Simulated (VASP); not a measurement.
G0W0@PBE gap of AlSb (zinc blende) on a 4×4×4 Γ-centred mesh, against NBANDS, at ENCUTGW = 200 and NOMEGA = 64; VASP with its GW potentials, 350 eV. The gap is the smallest on this mesh. Fit it as a straight line in 1/NBANDS.

| NBANDS | gap (eV) |
|---|---|
| 96 | 1.587 |
| 144 | 1.667 |
| 224 | 1.719 |
| 320 | 1.753 |

Q: Fit the rows as the text says and predict the value at 448.

A: The line's intercept is 1.822 eV. The line misses the rows by up to 0.002 and gives 1.772 at 448. The run gave 1.764, -0.008 from the line. At this fixed ENCUTGW the gap is levelling off faster than 1/NBANDS, so the intercept is likely too high as the limit in NBANDS.

Left out are failed runs, those that VASP or the mesh makes unfit, and the lowest settings.

The compound is AlSb in the zinc blende structure. The cell was not relaxed at this level.
